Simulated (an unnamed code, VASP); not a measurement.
# GaAs: VASP beside the unnamed code

Aim: how closely do two programs agree when they are given the same cell, functional and k mesh? The cell is generated by rule, not measured, and may not be a known phase. Of the first pair: The structure shown is the start of the unnamed-code relaxation below; VASP solves that cell, so the two are compared at the walk's first step.

Main program and level: unnamed code; plane waves, with VASP 6.6.1 beside it; r2SCAN.

### Step 1. The structure

Symmetry: R3m, No. 160, trigonal system. Conventional cell: a = 4.059 Å, b = 4.059 Å, c = 9.971 Å, α = 90.00°, β = 90.00°, γ = 120.00°. Nearest to Ga lie 4 As at 2.49 Å. Nearest to As lie 4 Ga at 2.49 Å. Farther neighbours are not listed.

### Step 2. The unnamed code: relaxation, r2SCAN

The unnamed code runs on its default PAW (the set named soft_2) files.

The two programs are compared at the cell with which this relaxation starts, whose forces are those of its first step.

File input.yaml:

```yaml
crystal:
  lattice:
    - [4.059, 0.0, 0.0]
    - [-2.0295, 3.515197114, 0.0]
    - [0.0, 0.0, 9.9710614378]
  atoms:
    - { symbol: Ga, position: [0.0, 0.0, 0.0] }
    - { symbol: As, position: [0.0, 0.0, 0.25] }
    - { symbol: Ga, position: [0.3333333333, 0.6666666667, 0.3333333333] }
    - { symbol: As, position: [0.3333333333, 0.6666666667, 0.5833333333] }
    - { symbol: Ga, position: [0.6666666667, 0.3333333333, 0.6666666667] }
    - { symbol: As, position: [0.6666666667, 0.3333333333, 0.9166666667] }
kpoints:
  mp_grid: { grid: [6, 6, 4] }
scf:
  occupations: { method: fixed }
  max_iter: 120
hamiltonian:
  xc: r2scan
output: {}
relax:
  f_tol: 0.01
  max_steps: 40
  cell: { fix: [a, b, angles] }
```

Run with:

```console
$ dft run input.yaml --threads 4 --pin off --max-ram 16384MiB --backend cpu --events-out ev --progress --plain --runs-dir out
```

Numbers of over 12 decimals in the logs are rounded to 6 here.

Log:

```text
Engine: dft, aarch64-unknown-linux-gnu
Pseudopotentials: kind: paw
Pseudopotential: Ga, paw, valence charge 13, recommended cutoff 500 eV (meta_gga), Ga.paw
Pseudopotential: As, paw, valence charge 15, recommended cutoff 500 eV (meta_gga), As.paw
Functional definition: r2SCAN
  parameter k0 = 0.174
  parameter k1 = 0.065
  parameter a1 = 4.9479
  exchange = r2scan_x(k0 = k0, k1 = k1, a1 = a1)
  correlation = r2scan_c
Crystal: 6 atoms, lattice volume = 142.269 Å³
Basis set: ecut = 500 eV, 3679 PW (Γ), exchange–correlation on 120×120×300 points (64 copies of the dense FFT grid, shifted against one another)
Bands: 51, of which v1, the nominal top of the filled ones, is band 42 counted from 1 (41 counted from 0)
Symmetry: 18 space group operations
Space group: R3m (ITA 160), of the structure as read, at distance tolerance 5.2e-5 Å
k-points: 24 of 144 (time reversal used)
Non-local potential: Ga, projectors of the file, l = 0: 2, l = 1: 2, l = 2: 3, l = 3: 1
Non-local potential: As, projectors of the file, l = 0: 2, l = 1: 2, l = 2: 3, l = 3: 1
PAW form: soft (Blöchl's): semilocal exchange-correlation on the pseudo side does not see the compensation charge
PAW frozen core: Ga, regenerated for the run's functional (the file was generated under x = pbe(κ = 0.804, μ = 0.219515), c = pbe(β = 0.066725))
PAW frozen core: As, regenerated for the run's functional (the file was generated under x = pbe(κ = 0.804, μ = 0.219515), c = pbe(β = 0.066725))
PAW one-centre angular grid: Ga, 590 points (default); XC on 160 Gauss nodes
PAW one-centre angular grid: As, 590 points (default); XC on 160 Gauss nodes
Initial density: superposition of atomic densities (neutral atoms: chi_scale 0, normalization atom), corrected by the library's trained network
Initial wavefunctions: pseudopotential atomic-orbital guess
Functional: x = r2scan, c = r2scan; τ floored in thin density (d = 2e-4 eV/Å³)
SCF iter   1: F=—  HF=-25967.170962 eV  |F-HF|=—  |Δ(HF+E_count)|=         —  Δρ=8.00e-3  dr2=3.36e-2  dr2_τ=1.11e-2  ethr=1.77e-3  ⟨swp⟩=4.9  Hψ=3743  notcnv=0  defer=152
preconditioner: auto → Resta (q_TF=auto, 2.499 Å⁻¹)  ε∞=3.2  [insulator: Δε(μ)=0.567 eV  Ē_g=15.284 eV  n_scr=36 (ndim 8)  ℏωp=22.9 eV  f_vac=0.104  ε∞_Penn≈3.2]
SCF iter   2: F=—  HF=-25967.191720 eV  |F-HF|=—  |Δ(HF+E_count)|=   2.08e-2  Δρ=2.04e-3  dr2=4.06e-3  dr2_τ=1.13e-4  ethr=4.00e-5  ⟨swp⟩=3.0  Hψ=2519  notcnv=0  defer=163
SCF iter   3: F=—  HF=-25967.191307 eV  |F-HF|=—  |Δ(HF+E_count)|=   4.13e-4  Δρ=1.77e-3  dr2=2.12e-3  dr2_τ=1.14e-5  ethr=4.84e-6  ⟨swp⟩=2.0  Hψ=1844  notcnv=0  defer=137
automatic band count: iteration 3 solves 50 bands in place of 51: the levels show a gap, and the empty bands left out lie too high to hold charge; the band table lists the bands solved (type scf.n_extra_bands for more)
SCF iter   4: F=—  HF=-25967.191673 eV  |F-HF|=—  |Δ(HF+E_count)|=   3.66e-4  Δρ=3.16e-4  dr2=1.29e-4  dr2_τ=1.99e-6  ethr=2.53e-6  ⟨swp⟩=3.0  Hψ=2204  notcnv=0  defer=137
SCF iter   5: F=—  HF=-25967.191629 eV  |F-HF|=—  |Δ(HF+E_count)|=   4.37e-5  Δρ=1.01e-4  dr2=1.55e-5  dr2_τ=2.75e-7  ethr=1.53e-7  ⟨swp⟩=2.0  Hψ=2149  notcnv=0  defer=79
SCF iter   6: F=—  HF=-25967.191649 eV  |F-HF|=—  |Δ(HF+E_count)|=   1.99e-5  Δρ=3.52e-5  dr2=3.35e-6  dr2_τ=3.45e-8  ethr=1.84e-8  ⟨swp⟩=2.0  Hψ=1787  notcnv=0  defer=59
SCF iter   7: F=—  HF=-25967.191650 eV  |F-HF|=—  |Δ(HF+E_count)|=   8.58e-7  Δρ=9.73e-6  dr2=2.41e-7  dr2_τ=1.43e-9  ethr=3.99e-9  ⟨swp⟩=2.0  Hψ=1429  notcnv=0  defer=59
SCF iter   8: F=-25967.191650 eV  HF=-25967.191650 eV  |F-HF|=3.82e-10  |Δ(HF+E_count)|=   1.31e-8  Δρ=1.21e-6  dr2=3.43e-9  dr2_τ=2.40e-11  ethr=1.19e-10  ⟨swp⟩=4.0  Hψ=4286  notcnv=0
SCF 1 converged in 8 iterations: F = -25967.191650 eV  dr2 = 3.43e-9
  greatest PAW one-centre occupation: 0.999 electrons in one spin orbital (limit 2), on the As atom at site 5 (counted from 0), in its partial waves of l = 2
relax step   1: F+E_penalty+E_count = -25967.19164967 eV  Δ(F+E_penalty+E_count) = +0.000e0 eV  max|allowed force component| = 1.422e-2 eV/Å  Δτ_max = 0.0000 Å  P = -2.737 GPa  Ω = 142.269 Å³  fix = [a, b, alpha, beta, gamma]  reactions: a -2.564, b -2.564 GPa  (8 SCF iters, dr2 threshold 1.00e-7 eV, accepted)
[...]
relax step   2: F+E_penalty+E_count = -25967.21965498 eV  Δ(F+E_penalty+E_count) = -2.801e-2 eV  max|allowed force component| = 8.911e-2 eV/Å  Δτ_max = 0.0152 Å  P = -1.073 GPa  Ω = 138.588 Å³  energy of the carried Pulay correction = +8.700e-4 eV  fix = [a, b, alpha, beta, gamma]  reactions: a -1.792, b -1.792 GPa  (7 SCF iters, dr2 threshold 6.00e-7 eV, accepted)
[...]
relax step   3: F+E_penalty+E_count = -25967.22195006 eV  Δ(F+E_penalty+E_count) = -2.295e-3 eV  max|allowed force component| = 2.584e-2 eV/Å  Δτ_max = 0.0057 Å  P = -1.374 GPa  Ω = 139.229 Å³  energy of the carried Pulay correction = +7.168e-4 eV  fix = [a, b, alpha, beta, gamma]  reactions: a -2.010, b -2.010 GPa  (5 SCF iters, dr2 threshold 4.96e-7 eV, accepted)
[...]
relax step   4: F+E_penalty+E_count = -25967.22206541 eV  Δ(F+E_penalty+E_count) = -1.154e-4 eV  max|allowed force component| = 1.153e-3 eV/Å  Δτ_max = 0.0013 Å  P = -1.363 GPa  Ω = 139.214 Å³  energy of the carried Pulay correction = +7.205e-4 eV  fix = [a, b, alpha, beta, gamma]  reactions: a -2.039, b -2.039 GPa  (4 SCF iters, dr2 threshold 4.17e-8 eV, accepted)
[...]
relax step   5: F+E_penalty+E_count = -25967.22141210 eV  Δ(F+E_penalty+E_count) = +6.533e-4 eV  max|allowed force component| = 1.164e-3 eV/Å  Δτ_max = 0.0000 Å  P = -1.367 GPa  Ω = 139.214 Å³  fix = [a, b, alpha, beta, gamma]  reactions: a -2.041, b -2.041 GPa  stress off target by 1.81e-2 GPa on what of the cell is left free  SCF on the basis re-selected at this cell (its energy is not comparable with the rows above)  (7 SCF iters)
basis re-selected at this cell: Δ(F+E_penalty+E_count) = +6.533e-4 eV, ΔP = -0.004 GPa vs the last step (what re-selecting the basis moved, of the pressure what is left beyond the Pulay correction that the steps carried, after the strain that the cell walked since its last selection, with what the two solves' SCF thresholds leave and, on support functions, any second-order correction that the steps lacked; it is no measure of the basis error at this ecutwfc). The dense FFT grid was sized anew with the basis: this SCF ran on 30×30×72 points, the steps before it on 30×30×75, so part of this shift can come from that change (see relax.cell in the input reference). [rest of the remark cut]
SCF converged after 7 iterations
Free energy (F): -25967.221412 eV
Harris-Foulkes:  -25967.221412 eV  (|F-HF|=1.09e-11)
Internal energy: -25967.221412 eV  (E = F + TS)
E sigma→0 (E₀):  -25967.221412 eV
Fermi energy:    7.665240 eV
--- Per-component energies (eV) ---
  E_band       = -1019.104367
  E_kinetic    = 653.638984
  E_local      = -11874.169742  (includes V_loc(G=0)·N_el)
  E_nonlocal   = -728.498671
  E_hartree    = 5977.701467
  E_xc         = -408.671658
  E_vxc        = -430.142295  (∫ρ·V_xc dr)
  E_paw        = -11556.507655  (= ΣΔE_a)
  E_vpaw       = -617.835064  (= ΣTr[D̂ρ^β])
  E_aug_tail   = -0.000135  (compensation charges beyond the density's cutoff)
  E_vtau       = 22.499306  (kinetic-family band-sum trace: ∫τ·v_τ [+ j·A + Jᵃ·Aᵃ] dr)
  E_ewald      = -8024.382569
  E_core_change = -6.331433  (= ΣΔE_core)
  E_smearing   = -0.000000  (= −TS)
  E_closure    = -0.000000  (closes the sum)
  Σ components = -25967.221412   (vs F -25967.221412, Δ=0.00e0)
--- Forces (eV/Å), atoms counted from 1 ---
  atom   1  Ga    -0.00000000     0.00000000     0.00116391
  atom   2  As     0.00000000    -0.00000000    -0.00116398
  atom   3  Ga    -0.00000000     0.00000000     0.00116391
  atom   4  As     0.00000000    -0.00000000    -0.00116398
  atom   5  Ga    -0.00000000     0.00000000     0.00116391
  atom   6  As     0.00000000    -0.00000000    -0.00116398
  max |Σ_I F_I| component: 2.11e-7 eV/Å
--- Stress (GPa, compression-positive) ---
       -2.041019       0.000000       0.000000
       -0.000000      -2.041019       0.000000
       -0.000000       0.000000      -0.018140
  P = ⅓ Tr σ = -1.3667 GPa (-13.667 kbar)
--- Relaxed structure (4 steps of the walk, 4 accepted, 1 SCFs on fresh bases) ---
  F+E_penalty+E_count = -25967.22141210 eV   max|allowed force component| = 1.164e-3 eV/Å   (the final SCF, on the basis selected at the relaxed cell)
  cell:  # Å, volume = 139.2136 Å³
    - [4.059000, 0, 0]
    - [-2.029500, 3.515197, 0]
    - [0, 0, 9.756923]
  atoms:
    - { symbol: Ga, position: [0, 0, -0.000818306] }
    - { symbol: As, position: [0, 0, 0.250818] }
    - { symbol: Ga, position: [0.333333, 0.666667, 0.332515] }
    - { symbol: As, position: [0.333333, 0.666667, 0.584152] }
    - { symbol: Ga, position: [0.666667, 0.333333, 0.665848] }
    - { symbol: As, position: [0.666667, 0.333333, 0.917485] }
```

The job ended after 29 s (4 threads of Arm Neoverse V2, shared host; peak memory 0.76 GiB).

### Step 3. VASP: single point, r2SCAN, start cell, pair 1

The same cell, functional and mesh now go to VASP, with its own data sets.

Lines of VASP's logs that name or quote its potential files are left out.

File INCAR:

```
SYSTEM = GaAs
PREC = Accurate
ENCUT = 440
EDIFF = 1E-06
NELM = 120
ISMEAR = 0
SIGMA = 0.01
LREAL = .FALSE.
ALGO = Normal
METAGGA = R2SCAN
LASPH = .TRUE.
NBANDS = 33
LORBIT = 11
LWAVE = .FALSE.
LCHARG = .FALSE.
ISIF = 2
GGA_COMPAT = .FALSE.
EFERMI = MIDGAP
LMIXTAU = .TRUE.
KPAR = 2
```

File POSCAR:

```
GaAs
1.0
    4.0590000000      0.0000000000      0.0000000000
   -2.0295000000      3.5151970000      0.0000000000
    0.0000000000      0.0000000000      9.9710610000
Ga As
3 3
Direct
    0.0000000000      0.0000000000      0.0000000000
    0.3333333333      0.6666666667      0.3333333333
    0.6666666667      0.3333333333      0.6666666667
    0.0000000000      0.0000000000      0.2500000418
    0.3333333333      0.6666666667      0.5833333751
    0.6666666667      0.3333333333      0.9166667085
```

File KPOINTS:

```
Automatic mesh
0
Gamma
6 6 4
0 0 0
```

PAW data sets: Ga_d and As (PBE family, release 64).

Run with:

```console
$ mpirun -np 2 vasp_std
```

Log:

```text
[banner, memory and clock lines left out]
running    2 mpi-ranks, on    1 nodes
 distrk:  each k-point on    1 cores,    2 groups
 distr:  one band on    1 cores,    1 groups

 POSCAR found type information on POSCAR GaAs
 POSCAR found :  2 types and       6 ions
|                                                                             |
|               ----> ADVICE to this user running VASP <----                  |
|                                                                             |
|     You enforced a specific xc type in the INCAR file but a different       |
|     [... a line on the potential file left out ...]
|     I HOPE YOU KNOW WHAT YOU ARE DOING!                                     |
|                                                                             |

 LDA part: xc-table for (None), standard interpolation
 POSCAR, INCAR and KPOINTS ok, starting setup
 FFT: planning ... GRIDC
 FFT: planning ... GRID_SOFT
 FFT: planning ... GRID
 WAVECAR not read
 entering main loop
       N       E                     dE             d eps       ncg     rms          rms(c)
DAV:   1     0.337283756693E+03    0.33728E+03   -0.24267E+04  1624   0.211E+03
DAV:   2    -0.328038702282E+02   -0.37009E+03   -0.36232E+03  1680   0.498E+02
DAV:   3    -0.851032271911E+02   -0.52299E+02   -0.50939E+02  1872   0.148E+02
DAV:   4    -0.873316372332E+02   -0.22284E+01   -0.22188E+01  1915   0.322E+01
DAV:   5    -0.873823904783E+02   -0.50753E-01   -0.50712E-01  1932   0.452E+00    0.526E+00
DAV:   6    -0.850088698345E+02    0.23735E+01   -0.15941E+00  2228   0.169E+01    0.303E+00
DAV:   7    -0.800364331204E+02    0.49724E+01   -0.93348E-01  1625   0.539E+00    0.142E+00
DAV:   8    -0.813504649779E+02   -0.13140E+01   -0.10898E+00  1707   0.514E+00    0.640E-01
DAV:   9    -0.810666943908E+02    0.28377E+00   -0.10340E-01  1725   0.275E+00    0.410E-01
DAV:  10    -0.810641538703E+02    0.25405E-02   -0.50334E-02  1688   0.155E+00    0.285E-01
DAV:  11    -0.810608128513E+02    0.33410E-02   -0.14318E-01  1598   0.255E+00    0.920E-02
DAV:  12    -0.810807791531E+02   -0.19966E-01   -0.12243E-02  1858   0.875E-01    0.122E-01
DAV:  13    -0.809947947942E+02    0.85984E-01   -0.33161E-02  1666   0.998E-01    0.204E-01
DAV:  14    -0.810805246953E+02   -0.85730E-01   -0.78990E-02  1608   0.177E+00    0.733E-02
[...]
DAV:  18    -0.810858910116E+02   -0.15745E-04   -0.65975E-05  1857   0.514E-02    0.311E-02
DAV:  19    -0.810859184784E+02   -0.27467E-04   -0.10738E-05  1585   0.245E-02    0.244E-02
DAV:  20    -0.810859575056E+02   -0.39027E-04   -0.71339E-05  1699   0.505E-02    0.419E-03
DAV:  21    -0.810859971003E+02   -0.39595E-04   -0.21367E-05  1706   0.299E-02    0.485E-03
DAV:  22    -0.810859954614E+02    0.16389E-05   -0.28575E-06  1522   0.107E-02    0.835E-04
DAV:  23    -0.810859993064E+02   -0.38449E-05   -0.90180E-07  1079   0.629E-03    0.178E-03
DAV:  24    -0.810859973885E+02    0.19178E-05   -0.14425E-07   863   0.262E-03    0.190E-04
DAV:  25    -0.810859977571E+02   -0.36861E-06   -0.46415E-08   829   0.148E-03
   1 F= -.81085998E+02 E0= -.81085998E+02  d E =0.000000E+00
```

[end of part 1 of 2]

[Lines on the potential files, build, host, timing and source positions are cut from VASP's logs without a mark.]

[Logs are printed without paths, hosts, clocks, repeated set-up lines and the standing remarks that a program may print on its own settings, such as how far it seeks lower states.]

[Hosts, paths, dates, database ids (printed as entryN), source tags and the programs' standing remarks are cut or masked in the printed files.]

[VASP runs that did not converge can be left out without a line of their own.]
